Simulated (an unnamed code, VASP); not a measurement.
## Te2Pd: VASP beside the unnamed code

One calculation is typed for both programs; each brings its own data sets. How far apart do they land? The cell is taken from a series of runs on this material, whose earlier steps may have relaxed, scaled, displaced or heated it; both programs get it as it stands.

Program: the unnamed code. Level of theory: plane waves, with VASP 6.6.1 beside it; LDA. Results are calculated unless marked as measured.

## (1) Set-up

The cell holds 3 atoms: 1 Pd and 2 Te. Its edges and angles: a = 3.675 Å, b = 3.732 Å, c = 31.000 Å, α = 90.0°, β = 90.0°, γ = 119.5°. Vacuum lies along c.

## (2) the unnamed code: zone-centre phonons, LDA

The unnamed code runs on its PAW soft_1 files.

Second derivatives magnify differences that forces hide, and they need a tight electronic threshold.

The input, input.yaml:

```yaml
crystal:
  lattice:
    - [3.6753716511, 0.0, 0.0]
    - [-1.8376858255, 3.2479236921, 0.0]
    - [0.0, 0.0, 31.0]
  atoms:
    - { symbol: Pd, position: [0.3357573327, 0.6715146654, 0.3225806452] }
    - { symbol: Te, position: [0.665454667, 0.3309093339, 0.3734469824] }
    - { symbol: Te, position: [0.665454667, 0.3309093339, 0.2717143079] }
  periodic: [true, true, false]
kpoints:
  mp_grid: { grid: [15, 15, 1] }
hamiltonian:
  xc: lda
  pseudopotentials: { kind: paw, paw: { folder: soft_1 }, xc_functional: pbe }
scf:
  occupations: { method: methfessel_paxton, width: 0.2 }
output:
  eigenvalues: true
phonons:
  method: dfpt
```

On the command line:

```console
$ dft run input.yaml --threads 4 --pin off --max-ram 16384MiB --backend cpu --events-out ev --progress --plain --runs-dir out
```

Numbers of over 12 decimals in the logs are rounded to 6 here.

The program printed:

```text
Warning: crystal.symmetry: narrowed to the stabiliser of the run's FFT grids — unitary ops 4 → 2. A phonons.method: dfpt run fills in the rows of the dynamical matrix that it does not solve by its symmetry operations, which is exact only for operations that map its FFT grids onto themselves: filled in by any other, the frequencies could depend on the order in which like atoms are typed, or, by more than the grids' own error, on where the crystal sits among the grids' points. Excluded: 2 operations. The run can therefore solve more perturbations, solve them on more k-points, or both, and cost more. [rest of the remark cut]
Engine: dft, aarch64-unknown-linux-gnu
Pseudopotentials: kind: paw
Pseudopotential: Pd, paw, valence charge 18, recommended cutoff 420 eV (normal), soft_1/Pd.paw
Pseudopotential: Te, paw, valence charge 16, recommended cutoff 420 eV (normal), soft_1/Te.paw
Functional definition: SPW92
  exchange = slater_x
  correlation = pw_c
Crystal: 3 atoms, lattice volume = 370.057 Å³
Basis set: ecut = 420 eV, 7267 PW (Γ), exchange–correlation on 50×50×432 points (8 copies of the dense FFT grid, shifted against one another)
Bands: 30, of which v1, the nominal top of the filled ones, is band 25 counted from 1 (24 counted from 0)
Symmetry: 4 space group operations
k-points: 64 of 225 (irreducible under 2 space group operations, time reversal used)
Non-local potential: Pd, projectors of the file, l = 0: 2, l = 1: 2, l = 2: 2, l = 3: 1
Non-local potential: Te, projectors of the file, l = 0: 2, l = 1: 2, l = 2: 2, l = 3: 1
PAW form: soft (Blöchl's): semilocal exchange-correlation on the pseudo side does not see the compensation charge
PAW frozen core: Pd, regenerated for the run's functional, and the local potential with it (the file was generated under x = pbe(κ = 0.804, μ = 0.219515), c = pbe(β = 0.066725))
PAW frozen core: Te, regenerated for the run's functional, and the local potential with it (the file was generated under x = pbe(κ = 0.804, μ = 0.219515), c = pbe(β = 0.066725))
PAW one-centre angular grid: Pd, 590 points (default); XC on 64 Gauss nodes
PAW one-centre angular grid: Te, 590 points (default); XC on 64 Gauss nodes
Initial density: superposition of atomic densities (neutral atoms: chi_scale 0, normalization atom)
Initial wavefunctions: pseudopotential atomic-orbital guess
Functional: x = slater, c = lda
SCF iter   1: F=—  HF=-20502.263407 eV  |F-HF|=—  |Δ(HF+E_count)|=         —  Δρ=6.21e-2  dr2=2.21e1  ethr=3.10e-3  ⟨swp⟩=16.2  Hψ=14369  notcnv=0
preconditioner: auto → LDOS  [metal: Δε(μ)=0.084 eV  Ē_g=7.883 eV  σ=0.200 eV  W_gap=0.34  n_scr=24 (ndim 8)  ℏωp=9.1 eV  f_vac=0.762  D(μ)=2.90/eV (n_scr^D=10)  β→1.0]
SCF iter   2: F=—  HF=-20499.910092 eV  |F-HF|=—  |Δ(HF+E_count)|=    2.35e0  S|Δr|=    0.00e0  Δρ=1.82e-2  dr2=2.57e0  ethr=3.10e-3  ⟨swp⟩=4.0  Hψ=5390  notcnv=0  defer=2
SCF iter   3: F=—  HF=-20499.683607 eV  |F-HF|=—  |Δ(HF+E_count)|=   2.26e-1  S|Δr|=    0.00e0  Δρ=2.11e-2  dr2=1.68e0  ethr=3.10e-3  ⟨swp⟩=4.3  Hψ=5498  notcnv=0  defer=8
SCF iter   4: F=—  HF=-20499.286118 eV  |F-HF|=—  |Δ(HF+E_count)|=   3.97e-1  S|Δr|=    0.00e0  Δρ=3.03e-3  dr2=1.17e-1  ethr=3.10e-3  ⟨swp⟩=3.9  Hψ=4502  notcnv=0  defer=8
SCF iter   5: F=—  HF=-20499.270928 eV  |F-HF|=—  |Δ(HF+E_count)|=   1.52e-2  S|Δr|=    0.00e0  Δρ=8.39e-4  dr2=5.01e-3  ethr=2.34e-4  ⟨swp⟩=2.8  Hψ=4054  notcnv=0  defer=8
SCF iter   6: F=—  HF=-20499.271715 eV  |F-HF|=—  |Δ(HF+E_count)|=   7.87e-4  S|Δr|=    0.00e0  Δρ=2.63e-4  dr2=5.86e-4  ethr=1.00e-5  ⟨swp⟩=3.5  Hψ=3971  notcnv=0  defer=8
SCF iter   7: F=—  HF=-20499.271744 eV  |F-HF|=—  |Δ(HF+E_count)|=   2.87e-5  S|Δr|=    0.00e0  Δρ=5.52e-5  dr2=2.58e-5  ethr=1.17e-6  ⟨swp⟩=3.2  Hψ=3687  notcnv=0  defer=8
SCF iter   8: F=—  HF=-20499.271748 eV  |F-HF|=—  |Δ(HF+E_count)|=   3.89e-6  S|Δr|=    0.00e0  Δρ=2.26e-5  dr2=2.80e-6  ethr=5.15e-8  ⟨swp⟩=3.7  Hψ=4359  notcnv=0  defer=8
SCF iter   9: F=—  HF=-20499.271828 eV  |F-HF|=—  |Δ(HF+E_count)|=   7.98e-5  S|Δr|=    0.00e0  Δρ=1.07e-5  dr2=6.04e-7  ethr=5.60e-9  ⟨swp⟩=2.9  Hψ=3938  notcnv=0  defer=8
SCF iter  10: F=—  HF=-20499.271828 eV  |F-HF|=—  |Δ(HF+E_count)|=   3.78e-8  S|Δr|=    0.00e0  Δρ=3.57e-6  dr2=6.43e-8  ethr=1.21e-9  ⟨swp⟩=3.2  Hψ=4099  notcnv=0  defer=9
SCF iter  11: F=—  HF=-20499.271828 eV  |F-HF|=—  |Δ(HF+E_count)|=   1.00e-7  S|Δr|=    0.00e0  Δρ=1.01e-6  dr2=3.84e-9  ethr=1.29e-10  ⟨swp⟩=4.0  Hψ=4554  notcnv=0  defer=8
SCF iter  12: F=—  HF=-20499.271828 eV  |F-HF|=—  |Δ(HF+E_count)|=   1.61e-8  S|Δr|=    0.00e0  Δρ=3.59e-7  dr2=4.14e-10  ethr=7.69e-12  ⟨swp⟩=3.8  Hψ=4630  notcnv=0  defer=8
SCF iter  13: F=—  HF=-20499.271828 eV  |F-HF|=—  |Δ(HF+E_count)|=   1.67e-9  S|Δr|=    0.00e0  Δρ=9.95e-8  dr2=3.70e-11  ethr=1.00e-12  ⟨swp⟩=3.0  Hψ=4233  notcnv=0  defer=8
SCF iter  14: F=-20499.271828 eV  HF=-20499.271828 eV  |F-HF|=1.35e-10  |Δ(HF+E_count)|=   1.44e-9  S|Δr|=    0.00e0  Δρ=2.12e-8  dr2=1.56e-12  ethr=1.00e-12  ⟨swp⟩=18.5  Hψ=15632  notcnv=0
SCF 1 converged in 14 iterations: F = -20499.271828 eV  dr2 = 1.56e-12
  greatest PAW one-centre occupation: 0.999 electrons in one spin orbital (limit 2), on the Te atom at site 2 (counted from 0), in its partial waves of l = 2
DFPT response loops at Γ: preconditioner auto → none (partly filled bands, converged f_vac=0.764); β = 0.50; Broyden in place of MSR1
SCF converged after 14 iterations
Stability not checked: this state was not tested for a lower state beside it, because cold or Methfessel-Paxton smearing, or corrected tetrahedra, fill the levels in a way that the test cannot read (fill_not_monotonic; see scf.lower_state_search)
Free energy (F): -20499.271828 eV
Harris-Foulkes:  -20499.271828 eV  (|F-HF|=1.35e-10)
Internal energy: -20499.262131 eV  (E = F + TS)
E sigma→0 (E₀):  -20499.269403 eV
Entropy (-TS):   -0.009697 eV (-3.232 meV/atom)
Fermi energy:    -4.569812 eV
Step filling:    the computed levels leave a gap of 0.0045 eV = 0.0 smearing widths at the electron count; against every level under it full and every level over it empty, smearing changes F+E_penalty+E_count by -5.904 meV and its σ→0 estimate by -3.480 meV
--- Per-component energies (eV) ---
  E_band       = -1558.136139
  E_kinetic    = 797.318181
  E_local      = -122807.834393  (includes V_loc(G=0)·N_el)
  E_nonlocal   = 518.054349
  E_hartree    = 60769.191578
  E_xc         = -382.754046
  E_vxc        = -381.349274  (∫ρ·V_xc dr)
  E_paw        = -12719.098026  (= ΣΔE_a)
  E_vpaw       = -1222.708543  (= ΣTr[D̂ρ^β])
  E_aug_tail   = 0.000341  (compensation charges beyond the density's cutoff)
  E_ewald      = 53323.821866
  E_core_change = 2.038019  (= ΣΔE_core)
  E_smearing   = -0.009697  (= −TS)
  E_closure    = -0.000000  (closes the sum)
  Σ components = -20499.271828   (vs F -20499.271828, Δ=0.00e0)
--- Band table (eV; the first three rows and the last of 64) ---
  k-point 0: bands = [... 21 lower, -7.2511, -6.0015, -3.3304, -3.1337, -3.1192, -3.0571, -0.9657 (-0.9660°), -0.3872, ... 1 higher]
  k-point 1: bands = [... 21 lower, -7.2722, -5.9261, -3.7166, -3.4258, -3.2703, -3.0582, -0.8362 (-0.8367°), -0.3194, ... 1 higher]
  k-point 2: bands = [... 21 lower, -7.3476, -5.7493, -4.5005, -4.0926, -3.6267, -3.0618, -0.6116 (-0.6122°), -0.1307, ... 1 higher]
  k-point 63: bands = [... 21 lower, -7.8725, -6.9922, -6.7464, -5.9351, -4.4781, -3.3839, -0.6235, 1.1254, ... 1 higher]
  ° read free of the cell's end (the report's vacuum.weakly_bound_levels)
--- Phonons (Γ-DFPT): 9 representative perturbations + reference, on 64 of 225 k-points (Σ response iterations 45) ---
  ASR residual: 1.033e-4 → 0.000e0 eV/Å²; symmetrization residual: 1.942e-5 eV/Å²
  The last average, over the group as it would stand without the narrowing to the FFT grids, took up to 3.874e-6 eV/Å² of the zone centre's force constants
  ASR residual per site (eV/Å²): 1.03e-4 3.80e-5 3.09e-5
  Γ frequencies (cm⁻¹): 0.00 0.00 0.00 96.02 97.58 137.66 157.46 158.45 158.86
  non-analytic LO–TO correction: not included (Born effective charges unavailable; polar crystals: no LO–TO splitting at Γ)
```

Elapsed: 4.9 min, on 4 threads of Arm Neoverse V1, shared host; peak memory 2.2 GiB.

Reading the cycles: dr2 is the Hartree energy of the density residual (eV), the measure of convergence; HF is the Harris–Foulkes estimate of the energy, which meets the free energy F at convergence.

(Continued in part 2 of 2.)

[Lines on the potential files, build, host, timing and source positions are cut from VASP's logs without a mark.]

[Logs are printed without paths, hosts, clocks, repeated set-up lines and the standing remarks that a program may print on its own settings, such as how far it seeks lower states.]

[Hosts, paths, dates, database ids (printed as entryN), source tags and the programs' standing remarks are cut or masked in the printed files.]

[VASP runs that did not converge can be left out without a line of their own.]
